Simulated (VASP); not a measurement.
```xyz
2
Lattice="0.0000 2.0394 2.0394 2.0394 0.0000 2.0394 2.0394 2.0394 0.0000" Properties=species:S:1:pos:R:3 pbc="T T T"
V      0.0000     0.0000     0.0000
N      2.0394     2.0394     2.0394
```

Level of theory: PBE GGA, VASP's PBE PAW potentials (set 64) (plane waves; VASP). Numerical set-up: 600 eV cut-off, 14×14×14 Γ-centred mesh, first-order Methfessel-Paxton smearing of 0.10 eV, potentials V_sv N.

Problem. Give the stress tensor in GPa (positive for a compressed cell).

Solution. 
```
9.95  0.00  0.00
0.00  9.95  0.00
0.00  0.00  9.95
```
The pressure is its mean diagonal, 9.95 GPa.

The compound is VN in the rock salt structure, which distorts at low temperature. This cell was strained or had an atom moved on purpose. The run is not spin-polarised, so no magnetic state was tried. VASP warned that the highest band is occupied, so more bands are needed.
